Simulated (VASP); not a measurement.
# Sr4Zr3TiO12 (Im-3m) in VASP: a series of runs

Aim: see how the results for Sr4Zr3TiO12 move with the level of theory and the settings. Levels: PBEsol, r2SCAN. Tasks: single point.

Program: VASP 6.6.1. These are calculated values, not measurements. Logs are shortened: lines on timing, memory, paths and dates and some standing lists are left out, and cuts for length are marked.

**1. The cell of the first run**

It takes space group Im-3m (No. 229, cubic). The conventional cell has a = 8.142 Å, b = 8.142 Å, c = 8.142 Å, α = 90.00°, β = 90.00°, γ = 90.00°. Sr (site symmetry -3m) has 12 O at 2.88 Å and 6 Zr at 3.53 Å and 2 Ti at 3.53 Å within 3.8 Å. Zr (site symmetry 4/mmm) has 6 O at 2.04 to 2.10 Å within 2.7 Å. Within 2.6 Å of Ti (site symmetry m-3m) lie 6 O at 1.97 Å. Within 2.6 Å of O (site symmetry 4mm) lie 1 Ti at 1.97 Å and 1 Zr at 2.10 Å. O (site symmetry -4m2) has 2 Zr at 2.04 Å within 2.7 Å.

**2. Single point, PBEsol**

INCAR reads:

```
ALGO = Normal
EDIFF = 1E-6
ENCUT = 520
GGA = PS
ISIF = 2
ISMEAR = 0
LASPH = True
LCHARG = False
LREAL = Auto
LWAVE = False
NBANDS = 96
NELM = 80
PREC = Accurate
SIGMA = 0.1
```

KPOINTS reads:

```
k-points
0
Gamma
  4 4 4
```

POSCAR reads:

```
Sr4Zr3TiO12
1.0
   -4.0711229933      4.0711229933      4.0711229933
    4.0711229933     -4.0711229933      4.0711229933
    4.0711229933      4.0711229933     -4.0711229933
Sr Zr Ti O
4 3 1 12
Direct
    0.5000000000      0.5000000000      0.5000000000
    0.0000000000      0.0000000000      0.5000000000
    0.0000000000      0.5000000000      0.0000000000
    0.5000000000      0.0000000000      0.0000000000
    0.0000000000      0.0000000000      0.0000000000
    0.5000000000      0.5000000000      0.0000000000
    0.5000000000      0.0000000000      0.5000000000
    0.0000000000      0.5000000000      0.5000000000
    0.0000000000      0.2577770849      0.2577770849
    0.5000000000      0.7500000000      0.2500000000
    0.5000000000      0.2500000000      0.7500000000
    0.0000000000      0.7422229151      0.7422229151
    0.2500000000      0.0000000000      0.2500000000
    0.7577770849      0.5000000000      0.2577770849
    0.7500000000      0.0000000000      0.7500000000
    0.2422229151      0.5000000000      0.7422229151
    0.2500000000      0.2500000000      0.0000000000
    0.7500000000      0.7500000000      0.0000000000
    0.7577770849      0.2577770849      0.5000000000
    0.2422229151      0.7422229151      0.5000000000
```

Potentials or basis: VASP PAW PBE potentials, release 64 (Sr_sv, Zr_sv, Ti_sv, O).

On the command line:

```bash
$ cat potpaw_PBE.64/Sr_sv/POTCAR potpaw_PBE.64/Zr_sv/POTCAR potpaw_PBE.64/Ti_sv/POTCAR potpaw_PBE.64/O/POTCAR > POTCAR
$ mpirun -np 1 vasp_std > vasp.out
```

OUTCAR:

```text
EDIFF = 1E-6
   ENCUT = 520
   GGA = PS
   ISIF = 2
   ISMEAR = 0
   LASPH = True
   LREAL = Auto
   NELM = 80
   PREC = Accurate

 ion  position               nearest neighbor table
   1  0.500  0.500  0.500-  15 2.88  13 2.88  10 2.88  18 2.88  17 2.88  11 2.88  14 2.88  19 2.88
                            20 2.88  12 2.88  16 2.88   9 2.88   5 3.53   6 3.53   6 3.53   7 3.53
   2  0.000  0.000  0.500-  11 2.88  10 2.88  15 2.88  17 2.88  18 2.88  13 2.88   9 2.88  19 2.88
                            20 2.88  12 2.88  14 2.88  16 2.88   5 3.53   5 3.53   6 3.53   8 3.53
   3  0.000  0.500  0.000-  10 2.88  13 2.88  15 2.88  11 2.88  17 2.88  18 2.88  12 2.88   9 2.88
                            20 2.88  19 2.88  14 2.88  16 2.88   5 3.53   8 3.53   6 3.53   5 3.53
   4  0.500  0.000  0.000-  10 2.88  11 2.88  13 2.88  15 2.88  17 2.88  18 2.88  14 2.88   9 2.88
                            16 2.88  12 2.88  19 2.88  20 2.88   5 3.53   7 3.53   6 3.53   6 3.53
   5  0.000  0.000  0.000-  13 2.04  15 2.04  17 2.04  18 2.04   9 2.10  12 2.10   3 3.53   4 3.53
                             1 3.53   2 3.53   2 3.53   3 3.53   4 3.53   1 3.53
   6  0.500  0.500  0.000-  10 2.04  11 2.04  17 2.04  18 2.04  14 2.10  16 2.10   3 3.53   4 3.53
                             1 3.53   2 3.53   1 3.53   4 3.53   3 3.53   2 3.53
   7  0.500  0.000  0.500-  10 2.04  11 2.04  13 2.04  15 2.04  19 2.10  20 2.10   3 3.53   4 3.53
                             1 3.53   2 3.53   4 3.53   1 3.53   2 3.53   3 3.53
   8  0.000  0.500  0.500-   9 1.97  12 1.97  14 1.97  16 1.97  19 1.97  20 1.97   3 3.53   4 3.53
                             1 3.53   2 3.53   3 3.53   2 3.53   1 3.53   4 3.53
   9  0.000  0.258  0.258-   8 1.97   5 2.10   4 2.88   1 2.88   2 2.88   3 2.88
  10  0.500  0.750  0.250-   6 2.04   7 2.04   2 2.88   3 2.88   4 2.88   1 2.88
  11  0.500  0.250  0.750-   6 2.04   7 2.04   3 2.88   2 2.88   4 2.88   1 2.88
  12  0.000  0.742  0.742-   8 1.97   5 2.10   4 2.88   3 2.88   2 2.88   1 2.88
  13  0.250  0.000  0.250-   5 2.04   7 2.04   1 2.88   3 2.88   4 2.88   2 2.88
  14  0.758  0.500  0.258-   8 1.97   6 2.10   4 2.88   1 2.88   2 2.88   3 2.88
  15  0.750  0.000  0.750-   5 2.04   7 2.04   3 2.88   1 2.88   4 2.88   2 2.88
  16  0.242  0.500  0.742-   8 1.97   6 2.10   4 2.88   3 2.88   1 2.88   2 2.88
  17  0.250  0.250  0.000-   5 2.04   6 2.04   4 2.88   1 2.88   3 2.88   2 2.88
  18  0.750  0.750  0.000-   5 2.04   6 2.04   4 2.88   2 2.88   3 2.88   1 2.88
  19  0.758  0.258  0.500-   8 1.97   7 2.10   3 2.88   1 2.88   2 2.88   4 2.88
  20  0.242  0.742  0.500-   8 1.97   7 2.10   4 2.88   1 2.88   2 2.88   3 2.88

  LATTYP: Found a body centered cubic cell.
 ALAT       =     8.1422459866

  Lattice vectors:

 A1 = (  -4.0711229933,   4.0711229933,   4.0711229933)
 A2 = (   4.0711229933,  -4.0711229933,   4.0711229933)
 A3 = (   4.0711229933,   4.0711229933,  -4.0711229933)

Analysis of symmetry for initial positions (statically):
=====================================================================
 Subroutine PRICEL returns:
 Original cell was already a primitive cell.

 Routine SETGRP: Setting up the symmetry group for a
 body centered cubic supercell.

 Subroutine GETGRP returns: Found 48 space group operations
 (whereof 16 operations were pure point group operations)
 out of a pool of 48 trial point group operations.

The static configuration has the point symmetry D_4h.
 The point group associated with its full space group is O_h .

Analysis of symmetry for dynamics (positions and initial velocities):
=====================================================================
 Subroutine PRICEL returns:
 Original cell was already a primitive cell.

 Routine SETGRP: Setting up the symmetry group for a
 body centered cubic supercell.

 Subroutine GETGRP returns: Found 48 space group operations
 (whereof 16 operations were pure point group operations)
 out of a pool of 48 trial point group operations.

The dynamic configuration has the point symmetry D_4h.
 The point group associated with its full space group is O_h .

 Subroutine INISYM returns: Found 48 space group operations
 (whereof 16 operations are pure point group operations),
 and found     1 'primitive' translations

----------------------------------------------------------------------------------------

                                     Primitive cell

  volume of cell :     269.8999

  direct lattice vectors                    reciprocal lattice vectors
    -4.071122993  4.071122993  4.071122993     0.000000000  0.122816235  0.122816235
     4.071122993 -4.071122993  4.071122993     0.122816235  0.000000000  0.122816235
     4.071122993  4.071122993 -4.071122993     0.122816235  0.122816235  0.000000000

  length of vectors
     7.051391868  7.051391868  7.051391868     0.173688386  0.173688386  0.173688386

  position of ions in fractional coordinates (direct lattice)
     0.500000000  0.500000000  0.500000000
[... 59 lines left out ...]
     0.043422096  0.043422096  0.043422096

  Shift w.r.t. Gamma in fractional coordinates (k-lattice)
     0.000000000  0.000000000  0.000000000

 Subroutine IBZKPT returns following result:
 ===========================================

 Found      8 irreducible k-points:

 Following reciprocal coordinates:
            Coordinates               Weight
  0.000000  0.000000  0.000000      1.000000
  0.250000  0.000000  0.000000     12.000000
  0.500000  0.000000  0.000000      6.000000
  0.250000  0.250000  0.000000     24.000000
  0.250000  0.250000  0.250000      2.000000
 -0.250000  0.250000  0.250000      6.000000
  0.500000  0.500000  0.250000     12.000000
  0.500000  0.500000  0.500000      1.000000
   k-points           NKPTS =      8   k-points in BZ     NKDIM =      8   number of bands    NBANDS=     96
   number of dos      NEDOS =    301   number of ions     NIONS =     20
   total plane-waves  NPLWV = 157464
   dimension x,y,z NGX =    54 NGY =   54 NGZ =   54
   dimension x,y,z NGXF=   108 NGYF=  108 NGZF=  108
   ions per type =               4   3   1  12
   NGX,Y,Z   is equivalent  to a cutoff of  12.73, 12.73, 12.73 a.u.
   NGXF,Y,Z  is equivalent  to a cutoff of  25.46, 25.46, 25.46 a.u.
 SYSTEM =  unknown system
   PREC   = accura    normal or accurate (medium, high low for compatibility)
   ISTART =      0    job   : 0-new  1-cont  2-samecut
   ICHARG =      2    charge: 1-file 2-atom 10-const
   ISPIN  =      1    spin polarized calculation?
   LNONCOLLINEAR =      F non collinear calculations
   LSORBIT =      F    spin-orbit coupling
   LASPH  =      T    aspherical Exc in radial PAW
   ENCUT  =  520.0 eV  38.22 Ry    6.18 a.u.  13.11 13.11 13.11*2*pi/ulx,y,z
   NELM   =     80;   NELMIN=  2; NELMDL= -5     # of ELM steps
   EDIFF  = 0.1E-05   stopping-criterion for ELM
   LREAL  =      T    real-space projection
   EDIFFG = 0.1E-04   stopping-criterion for IOM
   NSW    =      0    number of steps for IOM
   IBRION =     -1    ionic relax: 0-MD 1-quasi-New 2-CG
   NFREE  =      0    steps in history (QN), initial steepest desc. (CG)
   ISIF   =      2    stress and relaxation
   ISYM   =      2    0-nonsym 1-usesym 2-fastsym
   POTIM  = 0.5000    time-step for ionic-motion
   TEBEG  =    0.0;   TEEND  =   0.0 temperature during run
   PSTRESS=    0.0 pullay stress
   NELECT =     160.0000    total number of electrons
   NUPDOWN=      -1.0000    fix difference up-down
   EMIN   =  10.00;   EMAX   =-10.00  energy-range for DOS
   EFERMI =   0.00;   METHOD = LEGACY
   ISMEAR =     0;   SIGMA  =   0.10  broadening in eV -4-tet -1-fermi 0-gaus
   EFERMI_NEDOS =   21; number of points for ismear=-14 and -15
   IALGO  =     38    algorithm
   IMIX   =      4    mixing-type and parameters
     AMIX     =   0.40;   BMIX     =  1.00
     AMIX_MAG =   1.60;   BMIX_MAG =  1.00
  volume/ion in A,a.u.               =      13.49        91.07
  Fermi-wavevector in a.u.,A,eV,Ry     =   1.375247  2.598839 25.732745  1.891303
  Thomas-Fermi vector in A             =   2.500600
   LORBIT       =      0    0 simple, 1 ext, 2 COOP (PROOUT), +10 PAW based schemes
   GGA     = PS    functional components
   LHFCALC =     F    Hartree Fock is set to
   AEXX    =    0.0000 exact exchange contribution
   IVDW    =     0    specifies the selected vdW correction
   LEPSILON=     F    determine dielectric tensor
   LRPA    =     F    only Hartree local field effects (RPA)
 non-spin polarized calculation
 Gauss-broadening in eV      SIGMA  =   0.10
  energy-cutoff  :      520.00
  volume of cell :      269.90
 maximum number of plane-waves:      7376
 NGX is ok and might be reduce to    54
   NGX = 27   NGY = 27   NGZ = 27

 number of electron     159.9999993 magnetization

 Free energy of the ion-electron system (eV)
  ---------------------------------------------------
  ext. energy  EPLUGINS =         0.00000000
  ---------------------------------------------------
  free energy    TOTEN  =      -171.18646077 eV

  energy without entropy =     -171.18646077  energy(sigma->0) =     -171.18646077

 E-fermi :   4.4501     XC(G=0): -11.0604

 val. band max:        3.8444528542   @ k =   0.5000   0.5000   0.5000
 cond. band min:       6.5607058782   @ k =   0.0000   0.0000   0.0000
 fundamental gap:      2.7162530240
 Fermi energy:         4.4500678443

 k-point     1 :       0.0000    0.0000    0.0000
  band No.  band energies     occupation
      1     -52.1473      2.00000
      2     -42.9126      2.00000
      3     -42.9042      2.00000
      4     -42.9042      2.00000
      5     -29.3220      2.00000
      6     -29.2991      2.00000
[... 749 lines left out ...]
     91       9.6682      0.00000
     92      10.0167      0.00000
 [bands above 92 left out]

------------------------ aborting loop because EDIFF is reached ----------------------------------------

  FORCE on cell =-STRESS in cart. coord.  units (eV):
  Direction    XX          YY          ZZ          XY          YZ          ZX
  --------------------------------------------------------------------------------------
  -------------------------------------------------------------------------------------
  Total        1.0572007      1.0572007      1.0572007     -0.0000000      0.0000000      0.0000000
  in kB        6.2757462      6.2757462      6.2757462     -0.0000000      0.0000000      0.0000000
  external PRESSURE =       6.2757462 kB  Pullay stress =       0.0000000 kB

 VOLUME and BASIS-vectors are now :
 -----------------------------------------------------------------------------
  energy-cutoff  :      520.00
  volume of cell :      269.90
      direct lattice vectors                 reciprocal lattice vectors
    -4.071122993  4.071122993  4.071122993     0.000000000  0.122816235  0.122816235
     4.071122993 -4.071122993  4.071122993     0.122816235  0.000000000  0.122816235
     4.071122993  4.071122993 -4.071122993     0.122816235  0.122816235  0.000000000

 POSITION                                       TOTAL-FORCE (eV/Angst)
 -----------------------------------------------------------------------------------
      2.03556      2.03556      2.03556         0.000000      0.000000     -0.000000
      2.03556      2.03556     -2.03556         0.000000      0.000000     -0.000000
      2.03556     -2.03556      2.03556         0.000000      0.000000     -0.000000
     -2.03556      2.03556      2.03556         0.000000      0.000000     -0.000000
      0.00000      0.00000      0.00000         0.000000      0.000000     -0.000000
      0.00000      0.00000      4.07112         0.000000      0.000000     -0.000000
[... 12 lines left out ...]
     -0.00000      4.07112      2.09888         0.000000      0.000000     -0.010003
      4.07112      0.00000      1.97224         0.000000     -0.000000      0.010003
 -----------------------------------------------------------------------------------
    total drift:                               -0.000000      0.000000     -0.000000

  FREE ENERGIE OF THE ION-ELECTRON SYSTEM (eV)
  ---------------------------------------------------
  free  energy   TOTEN  =      -171.1864607706 eV

  energy  without entropy=     -171.1864607706  energy(sigma->0) =     -171.18646077
```

It took 5.2 min on 1 thread of AMD EPYC 9R45 (Zen 5), shared host; peak memory 0.45 GiB.

Results:

| Item | Value |
| --- | --- |
| Free energy | -171.1865 eV |
| Pressure | 0.6 GPa |
| Largest force | 0.010 eV/Å |
| Band gap on the k mesh | 2.72 eV (least direct gap 2.80 eV) |

Forces in eV/Å, atoms in the order of the input:
```
Sr   0.000  0.000  0.000
Sr   0.000  0.000  0.000
Sr   0.000  0.000  0.000
Sr   0.000  0.000  0.000
Zr   0.000  0.000  0.000
Zr   0.000  0.000  0.000
Zr   0.000  0.000  0.000
Ti   0.000  0.000  0.000
O   -0.010  0.000  0.000
O    0.000  0.000  0.000
O    0.000  0.000  0.000
O    0.010  0.000  0.000
O    0.000  0.000  0.000
O    0.000 -0.010  0.000
O    0.000  0.000  0.000
O    0.000  0.010  0.000
O    0.000  0.000  0.000
O    0.000  0.000  0.000
O    0.000  0.000 -0.010
O    0.000  0.000  0.010
```

Caveat: the PAW data sets were made with another functional, which shifts forces and pressure a little.

**3. Single point, r2SCAN**

POSCAR reads:

```
Sr4Zr3TiO12
1.0
   -4.0720720084      4.0720720084      4.0720720084
    4.0720720084     -4.0720720084      4.0720720084
    4.0720720084      4.0720720084     -4.0720720084
Sr Zr Ti O
4 3 1 12
Direct
    0.5000000000      0.5000000000      0.5000000000
    0.0000000000      0.0000000000      0.5000000000
    0.0000000000      0.5000000000      0.0000000000
    0.5000000000      0.0000000000      0.0000000000
    0.0000000000      0.0000000000      0.0000000000
    0.5000000000      0.5000000000      0.0000000000
    0.5000000000      0.0000000000      0.5000000000
    0.0000000000      0.5000000000      0.5000000000
    0.0000000000      0.2577743703      0.2577743703
    0.5000000000      0.7500000000      0.2500000000
    0.5000000000      0.2500000000      0.7500000000
    0.0000000000      0.7422256297      0.7422256297
    0.2500000000      0.0000000000      0.2500000000
    0.7577743703      0.5000000000      0.2577743703
    0.7500000000      0.0000000000      0.7500000000
    0.2422256297      0.5000000000      0.7422256297
    0.2500000000      0.2500000000      0.0000000000
    0.7500000000      0.7500000000      0.0000000000
    0.7577743703      0.2577743703      0.5000000000
    0.2422256297      0.7422256297      0.5000000000
```

INCAR.step1 reads:

```
SYSTEM = Sr4Zr3TiO12
ALGO     = Normal         ! electronic algorithm
EDIFF    = 1E-4           ! SCF threshold, eV
ENCUT    = 520            ! plane-wave cutoff, eV
GGA      = PE             ! functional
ISMEAR   = 0              ! smearing method
LASPH    = .True.         ! aspherical terms in the spheres
LCHARG   = .False.        ! write CHGCAR
LREAL    = Auto         
LWAVE    = .True.         ! write WAVECAR
NBANDS   = 96             ! bands
NELM     = 60             ! most SCF steps
PREC     = Accurate       ! precision mode
SIGMA    = 0.02           ! smearing width, eV
```

INCAR.step2 reads:

```
SYSTEM = Sr4Zr3TiO12
ALGO     = Normal         ! electronic algorithm
EDIFF    = 1E-7           ! SCF threshold, eV
ENCUT    = 520            ! plane-wave cutoff, eV
ISIF     = 2              ! what is computed and relaxed
ISMEAR   = 0              ! smearing method
ISTART   = 1            
LASPH    = .True.         ! aspherical terms in the spheres
LCHARG   = .True.         ! write CHGCAR
LELF     = .True.         ! ELF
LMIXTAU  = .True.       
LREAL    = Auto         
LVHAR    = .True.       
LWAVE    = .False.        ! write WAVECAR
METAGGA  = R2SCAN         ! meta-GGA
NBANDS   = 96             ! bands
NELM     = 60             ! most SCF steps
PREC     = Accurate       ! precision mode
SIGMA    = 0.02           ! smearing width, eV
```

KPOINTS reads:

```
k-points
0
Gamma
  4 4 4
  0 0 0
```

Potentials or basis: VASP PAW PBE potentials, release 64 (Sr_sv, Zr_sv, Ti_sv, O).

On the command line:

```bash
$ cat potpaw_PBE.64/Sr_sv/POTCAR potpaw_PBE.64/Zr_sv/POTCAR potpaw_PBE.64/Ti_sv/POTCAR potpaw_PBE.64/O/POTCAR > POTCAR
$ cp INCAR.step1 INCAR
$ mpirun -np 1 vasp_std > vasp.out
$ cp INCAR.step2 INCAR
$ mpirun -np 1 vasp_std > vasp.out
```

Wall time 16 min (1 thread of AMD EPYC 9R45 (Zen 5), shared host); peak memory 0.5 GiB.

Results (log left out):

```yaml
Free_energy: -283.9205 eV
Pressure: 2.7 GPa
Band_gap_on_the_k_mesh: 3.26 eV (least direct gap 3.34 eV)
```

Levels at points of the mesh, in eV from the valence-band top:
```tsv
k point	band 76	band 77	band 78	band 79	band 80	band 81	band 82	band 83	band 84	band 85
(0.00, 0.00, 0.00)	-0.35	-0.35	-0.08	-0.08	-0.08	3.26	3.26	3.26	5.11	5.11
(0.50, 0.00, 0.00)	-0.60	-0.60	-0.57	-0.54	-0.34	3.85	3.94	3.98	5.11	5.13
(0.50, 0.50, 0.50)	-0.53	-0.53	0.00	0.00	0.00	3.52	3.52	3.52	5.30	5.30
```

Caveat: the PAW data sets were made with another functional, which shifts forces and pressure a little.
